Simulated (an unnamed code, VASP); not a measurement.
# Cross-check of NiF2 (1T-NiF2 bilayer, AB) between VASP and the unnamed code, part 2 of 2

Aim: how closely do two programs agree when they are given the same cell, functional and k mesh? The structure shown is the end of the unnamed-code relaxation below.

VASP 6.6.1 and the unnamed code.

So far: Starting point; the unnamed code: relaxation, PBE with D3(BJ), DFT+U.

## Step 3: VASP: single point, PBE with D3(BJ), DFT+U

Level of this step: PBE with D3(BJ), DFT+U (Ni d 3 eV), spin-polarised from an antiferromagnetic start; plane waves and PAW (F, Ni) (VASP).

The same cell, functional, mesh and smearing now go to VASP, with its own data sets.

Lines of VASP's logs that name or quote its potential files are left out.

INCAR reads:

```
SYSTEM = NiF2
PREC = Accurate
ENCUT = 520
EDIFF = 1E-06
NELM = 200
ISMEAR = -1
SIGMA = 0.05
LREAL = .FALSE.
ALGO = Normal
GGA = PE
IVDW = 12
NBANDS = 33
ISPIN = 2
MAGMOM = 0.11 0.11 -0.11 -0.11 1.71 -1.71
LDAU = .TRUE.
LDAUTYPE = 2
LDAUL = -1 2
LDAUU = 0 3
LDAUJ = 0 0
LDAUPRINT = 1
LASPH = .TRUE.
LMAXMIX = 4
LORBIT = 11
LWAVE = .FALSE.
LCHARG = .FALSE.
ISIF = 2
LDIPOL = .TRUE.
IDIPOL = 3
DIPOL = 0.5 0.5 0.5
LVHAR = .TRUE.
GGA_COMPAT = .FALSE.
NELMDL = -8
KPAR = 2
```

POSCAR reads:

```
NiF2
1.0
    3.0993863885      0.0000000000      0.0000000000
   -1.5496931943      2.6841473486      0.0000000000
    0.0000000000      0.0000000000     44.7968173949
F Ni
4 2
Direct
    0.6666666666      0.3333333333      0.4288411582
    0.3333333333      0.6666666666      0.4727983558
    0.9999999999      1.0000000000      0.5272016450
    0.6666666666      0.3333333333      0.5711588426
    0.9999999999      1.0000000000      0.4509005820
    0.3333333333      0.6666666666      0.5490994187
```

KPOINTS reads:

```
Automatic mesh
0
Gamma
18 18 1
0 0 0
```

PAW data sets: F and Ni (PBE family, release 64).

Started as:

```bash
$ mpirun -np 2 vasp_std
```

Numbers of over 12 decimals in the logs are rounded to 6 here.

What it wrote:

```text
[banner, memory and clock lines left out]
running    2 mpi-ranks, on    1 nodes
 distrk:  each k-point on    1 cores,    2 groups
 distr:  one band on    1 cores,    1 groups

 POSCAR found type information on POSCAR F Ni
 POSCAR found :  2 types and       6 ions
 LDA part: xc-table for (Slater+PW92), standard interpolation
 POSCAR, INCAR and KPOINTS ok, starting setup
 FFT: planning ... GRIDC
 FFT: planning ... GRID_SOFT
 FFT: planning ... GRID
 WAVECAR not read
 entering main loop
       N       E                     dE             d eps       ncg     rms          rms(c)
DAV:   1     0.489937969340E+03    0.48994E+03   -0.19001E+04  5052   0.117E+03
DAV:   2     0.598222125670E+02   -0.43012E+03   -0.40537E+03  6663   0.302E+02
DAV:   3    -0.256837445051E+02   -0.85506E+02   -0.84188E+02  6036   0.155E+02
DAV:   4    -0.279314781765E+02   -0.22477E+01   -0.22436E+01  5668   0.325E+01
DAV:   5    -0.279751742233E+02   -0.43696E-01   -0.43683E-01  5949   0.432E+00
DAV:   6    -0.279764691606E+02   -0.12949E-02   -0.12948E-02  5753   0.749E-01
DAV:   7    -0.279765324369E+02   -0.63276E-04   -0.63276E-04  6593   0.156E-01
DAV:   8    -0.279765349960E+02   -0.25592E-05   -0.25587E-05  5475   0.280E-02    0.205E+01
DAV:   9    -0.255138977053E+02    0.24626E+01   -0.30807E+01  7080   0.702E+01    0.208E+01
DAV:  10    -0.266976712043E+02   -0.11838E+01   -0.34514E+00  6882   0.198E+01    0.142E+01
DAV:  11    -0.266440446495E+02    0.53627E-01   -0.13002E+00  7355   0.230E+01    0.779E+00
DAV:  12    -0.267981995299E+02   -0.15415E+00   -0.27399E-01  7103   0.115E+01    0.167E+00
DAV:  13    -0.268047924906E+02   -0.65930E-02   -0.12085E-01  7479   0.385E+00    0.730E-01
DAV:  14    -0.268085716425E+02   -0.37792E-02   -0.25811E-02  5842   0.109E+00    0.303E-01
[...]
DAV:  28    -0.268298911031E+02   -0.13321E-04   -0.45885E-08  4032   0.145E-03    0.611E-04
DAV:  29    -0.268299007716E+02   -0.96685E-05   -0.19304E-08  4060   0.160E-03    0.412E-04
DAV:  30    -0.268299172183E+02   -0.16447E-04   -0.34425E-08  3844   0.149E-03    0.281E-04
DAV:  31    -0.268299236402E+02   -0.64219E-05   -0.11657E-08  4082   0.860E-04    0.300E-04
DAV:  32    -0.268299293200E+02   -0.56799E-05   -0.62876E-09  3720   0.712E-04    0.136E-04
DAV:  33    -0.268299322609E+02   -0.29409E-05   -0.45980E-09  3854   0.485E-04    0.115E-04
DAV:  34    -0.268299332738E+02   -0.10129E-05   -0.70607E-10  4048   0.269E-04    0.848E-05
DAV:  35    -0.268299337891E+02   -0.51531E-06   -0.10391E-10  3988   0.221E-04
   1 F= -.27397142E+02 E0= -.27397142E+02  d E =-.121562E-10  mag=    -0.0000
```

Hardware: 2 MPI ranks of Intel Xeon Platinum 8488C (Sapphire Rapids), shared host.

From OUTCAR (step 3):

```text
ion  position               nearest neighbor table
   1  0.667  0.333  0.429-   5 2.04   5 2.04   5 2.04
   2  0.333  0.667  0.473-   5 2.04   5 2.04   5 2.04
   3  1.000  0.000  0.527-   6 2.04   6 2.04   6 2.04
   4  0.667  0.333  0.571-   6 2.04   6 2.04   6 2.04
   5  1.000  0.000  0.451-   2 2.04   2 2.04   2 2.04   1 2.04   1 2.04   1 2.04
   6  0.333  0.667  0.549-   3 2.04   3 2.04   3 2.04   4 2.04   4 2.04   4 2.04

  LATTYP: Found a hexagonal cell.
 ALAT       =     3.0993863885
 C/A-ratio  =    14.4534471601

 Subroutine GETGRP returns: Found 12 space group operations
 (whereof  6 operations were pure point group operations)

The static configuration has the point symmetry C_3v.
 The point group associated with its full space group is D_3d.

 Found     37 irreducible k-points:

   k-points           NKPTS =     37   k-points in BZ     NKDIM =     37   number of bands    NBANDS=     33

   dimension x,y,z NGX =    24 NGY =   24 NGZ =  336
   dimension x,y,z NGXF=    48 NGYF=   48 NGZF=  672

   ENCUT  =  520.0 eV  38.22 Ry    6.18 a.u.   5.76  5.76 83.29*2*pi/ulx,y,z

   NELECT =      48.0000    total number of electrons

 k-points in reciprocal lattice and weights: Automatic mesh
   0.00000000  0.00000000  0.00000000       0.003
   0.05555556 -0.00000000  0.00000000       0.019
   0.11111111 -0.00000000  0.00000000       0.019
   0.16666667 -0.00000000  0.00000000       0.019
   0.22222222 -0.00000000  0.00000000       0.019
   0.27777778  0.00000000  0.00000000       0.019
   0.33333333 -0.00000000  0.00000000       0.019
   0.38888889 -0.00000000  0.00000000       0.019
   0.44444444 -0.00000000  0.00000000       0.019
[...]
0.33333333  0.27777778  0.00000000       0.037
   0.33333333  0.33333333  0.00000000       0.006

atom =   5  type =  2  l = 2

 onsite density matrix

spin component  1

  0.9963 -0.0000  0.0000 -0.0215 -0.0000
 -0.0000  0.9987 -0.0000 -0.0000 -0.0215
  0.0000 -0.0000  0.9755 -0.0000  0.0000
 -0.0215 -0.0000 -0.0000  0.9987  0.0000
 -0.0000 -0.0215  0.0000  0.0000  0.9963

spin component  2

  0.6582  0.0000  0.0000  0.4044  0.0000
  0.0000  0.4558  0.0000 -0.0000  0.4044
  0.0000  0.0000  0.9733  0.0000  0.0000
  0.4044 -0.0000  0.0000  0.4558 -0.0000
  0.0000  0.4044  0.0000 -0.0000  0.6582

 occupancies and eigenvectors

  o =  0.1402  v =  0.0000  0.0000  0.0000  0.0000  0.0000  0.4947 -0.4687 -0.0000 -0.6338  0.3659      0.0000  0.0000  0.0000  0.0000  0.0000  0.0000  0.0000  0.0000  0.0000  0.0000
  o =  0.1402  v =  0.0000  0.0000  0.0000  0.0000  0.0000  0.3659  0.6338 -0.0000 -0.4687 -0.4947      0.0000  0.0000  0.0000  0.0000  0.0000  0.0000  0.0000  0.0000  0.0000  0.0000
  o =  0.9733  v =  0.0000  0.0000  0.0000  0.0000  0.0000  0.0000  0.0000 -1.0000  0.0000  0.0000      0.0000  0.0000  0.0000  0.0000  0.0000  0.0000  0.0000  0.0000  0.0000  0.0000
  o =  0.9739  v =  0.0000  0.0000  0.0000  0.0000  0.0000  0.6337  0.3660  0.0000  0.4947  0.4688      0.0000  0.0000  0.0000  0.0000  0.0000  0.0000  0.0000  0.0000  0.0000  0.0000
  o =  0.9739  v =  0.0000  0.0000  0.0000  0.0000  0.0000 -0.4688  0.4947 -0.0000 -0.3660  0.6337      0.0000  0.0000  0.0000  0.0000  0.0000  0.0000  0.0000  0.0000  0.0000  0.0000
  o =  0.9755  v = -0.0000 -0.0000  1.0000 -0.0000 -0.0000  0.0000  0.0000  0.0000  0.0000  0.0000      0.0000  0.0000  0.0000  0.0000  0.0000  0.0000  0.0000  0.0000  0.0000  0.0000
  o =  0.9760  v =  0.5838  0.4089  0.0000  0.5527  0.4319  0.0000  0.0000  0.0000  0.0000  0.0000      0.0000  0.0000  0.0000  0.0000  0.0000  0.0000  0.0000  0.0000  0.0000  0.0000
[...]
o =  0.9733  v =  0.0000  0.0000 -1.0000  0.0000  0.0000  0.0000  0.0000  0.0000  0.0000  0.0000      0.0000  0.0000  0.0000  0.0000  0.0000  0.0000  0.0000  0.0000  0.0000  0.0000
  o =  0.9739  v =  0.6337  0.3660  0.0000  0.4946  0.4689  0.0000  0.0000  0.0000  0.0000  0.0000      0.0000  0.0000  0.0000  0.0000  0.0000  0.0000  0.0000  0.0000  0.0000  0.0000
  o =  0.9739  v = -0.4689  0.4946 -0.0000 -0.3660  0.6337  0.0000  0.0000  0.0000  0.0000  0.0000      0.0000  0.0000  0.0000  0.0000  0.0000  0.0000  0.0000  0.0000  0.0000  0.0000
  o =  0.9755  v =  0.0000  0.0000  0.0000  0.0000  0.0000 -0.0000 -0.0000  1.0000 -0.0000 -0.0000      0.0000  0.0000  0.0000  0.0000  0.0000  0.0000  0.0000  0.0000  0.0000  0.0000
  o =  0.9760  v =  0.0000  0.0000  0.0000  0.0000  0.0000  0.5838  0.4089  0.0000  0.5527  0.4319      0.0000  0.0000  0.0000  0.0000  0.0000  0.0000  0.0000  0.0000  0.0000  0.0000
  o =  0.9760  v =  0.0000  0.0000  0.0000  0.0000  0.0000  0.4319 -0.5527  0.0000  0.4089 -0.5838      0.0000  0.0000  0.0000  0.0000  0.0000  0.0000  0.0000  0.0000  0.0000  0.0000
  o =  1.0190  v =  0.0000  0.0000  0.0000  0.0000  0.0000 -0.5527  0.4319 -0.0000  0.5838 -0.4089      0.0000  0.0000  0.0000  0.0000  0.0000  0.0000  0.0000  0.0000  0.0000  0.0000
  o =  1.0190  v =  0.0000  0.0000  0.0000  0.0000  0.0000  0.4089  0.5838  0.0000 -0.4319 -0.5527      0.0000  0.0000  0.0000  0.0000  0.0000  0.0000  0.0000  0.0000  0.0000  0.0000

 dipolmoment           0.000000      0.000000     -0.000000 electrons x Angstroem

 average (electrostatic) potential at core
       1 -84.4699       2 -84.5143       3 -84.5143       4 -84.4699       5 -97.0312
       6 -97.0312

 E-fermi :  -5.7604

 spin component 1
 k-point     1 :       0.0000    0.0000    0.0000
  band No.  band energies     occupation
    ...
     20      -7.6089      1.00000
     21      -7.6089      1.00000
     22      -7.0185      1.00000
     23      -7.0185      1.00000
     24      -6.9714      1.00000
     25      -2.9108      0.00000
     26      -2.9108      0.00000
     27      -1.9042      0.00000
     28      -1.1234      0.00000
     29       0.9820      0.00000
    ...

 k-point     2 :       0.0556   -0.0000    0.0000
  band No.  band energies     occupation
    ...
     20      -7.5947      1.00000
     21      -7.5875      1.00000
     22      -7.0730      1.00000
     23      -7.0356      1.00000
     24      -6.9699      1.00000
     25      -2.9474      0.00000
     26      -2.9126      0.00000
     27      -1.7855      0.00000
     28      -1.0206      0.00000
     29       1.0618      0.00000
    ...

 k-point     3 :       0.1111   -0.0000    0.0000
  band No.  band energies     occupation
    ...
     20      -7.5605      1.00000
     21      -7.5407      1.00000
     22      -7.2176      1.00000
     23      -7.0815      1.00000
     24      -6.9743      1.00000
     25      -3.0407      0.00000
     26      -2.9168      0.00000
     27      -1.4469      0.00000
     28      -0.7245      0.00000
     29       1.2895      0.00000
    ...

 k-point     4 :       0.1667   -0.0000    0.0000
  band No.  band energies     occupation
    ...
     20      -7.5232      1.00000
     21      -7.4993      1.00000
     22      -7.3875      1.00000
     23      -7.1398      1.00000
     24      -6.9994      1.00000
     25      -3.1527      0.00000
     26      -2.9213      0.00000
     27      -0.9332      0.00000
     28      -0.2677      0.00000
     29       1.6404      0.00000
    ...

 k-point     5 :       0.2222   -0.0000    0.0000
  band No.  band energies     occupation
    ...
     20      -7.5536      1.00000
     21      -7.4965      1.00000
     22      -7.4109      1.00000
     23      -7.1860      1.00000
     24      -7.0543      1.00000
     25      -3.2469      0.00000
     26      -2.9239      0.00000
     27      -0.2975      0.00000
     28       0.3079      0.00000
     29       2.0925      0.00000
    ...

 k-point     6 :       0.2778    0.0000    0.0000
  band No.  band energies     occupation
    ...
     20      -7.5815      1.00000
     21      -7.4860      1.00000
     22      -7.3683      1.00000
     23      -7.1996      1.00000
     24      -7.1390      1.00000
     25      -3.3036      0.00000
     26      -2.9232      0.00000
     27       0.4122      0.00000
     28       0.9609      0.00000
     29       2.6293      0.00000
    ...

 Edisp (eV)   -0.56721

  Total      -0.94001    -0.94001    -0.67842     0.00000     0.00000     0.00000
  in kB      -4.04125    -4.04125    -2.91663     0.00000     0.00000     0.00000
  external pressure =       -3.67 kB  Pullay stress =        0.00 kB

  energy-cutoff  :      520.00
  volume of cell :      372.67
      direct lattice vectors                 reciprocal lattice vectors
     3.099386389  0.000000000  0.000000000     0.322644509  0.186278894  0.000000000
    -1.549693194  2.684147349  0.000000000     0.000000000  0.372557788  0.000000000
     0.000000000  0.000000000 44.796817395     0.000000000  0.000000000  0.022323014

 POSITION                                       TOTAL-FORCE (eV/Angst)
 -----------------------------------------------------------------------------------
      1.54969      0.89472     19.21072        -0.000000     -0.000000      0.126832
     -0.00000      1.78943     21.17986         0.000000      0.000000     -0.128727
      3.09939      0.00000     23.61696         0.000000     -0.000000      0.128727
      1.54969      0.89472     25.58610         0.000000      0.000000     -0.126832
      3.09939      0.00000     20.19891        -0.000000     -0.000000      0.003472
     -0.00000      1.78943     24.59791         0.000000      0.000000     -0.003472
 -----------------------------------------------------------------------------------
    total drift:                                0.000001      0.000001     -0.000023

  FREE ENERGIE OF THE ION-ELECTRON SYSTEM (eV)
  ---------------------------------------------------
  free  energy   TOTEN  =       -27.3971416482 eV

  energy  without entropy=      -27.3971416482  energy(sigma->0) =      -27.39714165

 vacuum level on the upper side and lower side of the slab         1.737         1.737

 total charge
# of ion       s       p       d       tot
------------------------------------------
    1        1.737   4.340   0.000   6.076
    2        1.737   4.343   0.000   6.080
    3        1.737   4.343   0.000   6.080
    4        1.737   4.340   0.000   6.076
    5        0.289   0.350   8.144   8.783
    6        0.289   0.350   8.144   8.783
--------------------------------------------------
tot          7.525  18.065  16.289  41.879

 magnetization (x)
# of ion       s       p       d       tot
------------------------------------------
    1        0.005   0.100   0.000   0.105
    2        0.005   0.099   0.000   0.104
    3       -0.005  -0.099   0.000  -0.104
    4       -0.005  -0.100   0.000  -0.105
    5        0.003   0.004   1.764   1.770
    6       -0.003  -0.004  -1.764  -1.770
--------------------------------------------------
tot          0.000   0.000   0.000   0.000

[... 1 further part left out ...]
```

The magnetic state follows from one typed start and may not be the lowest.

## Step 4: Side by side

Known differences besides the potentials themselves: VASP starts from the moments at which the unnamed code ended; U acts on the PAW sphere in VASP and on atomic orbitals in the unnamed code, so only states and trends compare; the unnamed code cuts the interaction across the vacuum, VASP repeats the sheet with a dipole correction (LDIPOL); the data sets hold 64 valence electrons in the unnamed code (on its default PAW (the set named soft_2) files) and 48 in VASP; the cutoff is 420 eV in the unnamed code and 520 eV in VASP; site moments are counted in spheres of each program's own size. Total energies have different zeros and are not compared.

Both answers:

```tsv
quantity	unnamed code	VASP	difference
gap on the k mesh (eV)	3.689	3.647	+0.042
moment on Ni6 (μB)	-1.71	-1.77	+0.06
moment on Ni5 (μB)	1.71	1.77	-0.06
moment on F1 (μB)	0.11	0.10	+0.01
moment on F4 (μB)	-0.11	-0.10	-0.01
moment on F3 (μB)	-0.11	-0.10	-0.01
moment on F2 (μB)	0.11	0.10	+0.01
```

Forces (eV/Å; atoms numbered as in POSCAR):

```tsv
atom	unnamed code x, y, z	VASP x, y, z
F1	0.000, 0.000, 0.000	0.000, 0.000, 0.127
F2	0.000, 0.000, 0.000	0.000, 0.000, -0.129
F3	0.000, 0.000, 0.000	0.000, 0.000, 0.129
F4	0.000, 0.000, 0.000	0.000, 0.000, -0.127
Ni5	0.000, 0.000, 0.000	0.000, 0.000, 0.003
Ni6	0.000, 0.000, 0.000	0.000, 0.000, -0.003
```

The forces differ by 60 meV/Å r.m.s., where the r.m.s. force is 0.000 eV/Å in the unnamed code and 0.060 eV/Å in VASP: the atoms lie near their places of rest in the unnamed code, so a percentage would say little (all taken over all components). A gap on the mesh is an upper bound, since the band edges may lie between its points. Where the cell holds vacuum, a pressure given here is an average over it and none of the material.

## Step 5: Further runs

Further runs change the set-up of one program: the unnamed code's method, potentials or start, or VASP's data sets, cutoff or form of LDA. The table gives the unnamed code less VASP for each quantity, since a change that brings one quantity closer may part another. Site moments also change with the sphere that a data set brings.

```tsv
run	r.m.s. force difference (meV/Å)	gap on the k mesh (eV)	moment on Ni6 (μB)	moment on Ni5 (μB)	moment on F1 (μB)	moment on F4 (μB)
as above	60	0.042	0.063	-0.063	0.0080	-0.0080
VASP with the data sets F and Ni_sv_GW	11	0.024	0.060	-0.060	0.010	-0.010
```

## Step 6: Outcome

- r.m.s. force difference (single point, PBE with D3(BJ), DFT+U): 60 meV/Å
- difference in gap on the k mesh (single point, PBE with D3(BJ), DFT+U): 0.042 eV

**Reading.** The r.m.s. force difference is 60 meV/Å (single point, PBE with D3(BJ), DFT+U). The data sets hold unlike numbers of valence electrons (64 in the unnamed code and 48 in VASP), so part of the differences may come from the potentials. Single point, PBE with D3(BJ), DFT+U, VASP with the data sets F and Ni_sv_GW: r.m.s. force difference goes from 60 to 11 meV/Å; the difference in gap on the k mesh goes from 0.042 to 0.024 eV. How closely two codes agree says nothing of how well the functional describes the real material.

[Lines on the potential files, build, host, timing and source positions are cut from VASP's logs without a mark.]

[Logs are printed without paths, hosts, clocks, repeated set-up lines and the standing remarks that a program may print on its own settings, such as how far it seeks lower states.]

[Hosts, paths, dates, database ids (printed as entryN), source tags and the programs' standing remarks are cut or masked in the printed files.]

[VASP runs that did not converge can be left out without a line of their own.]
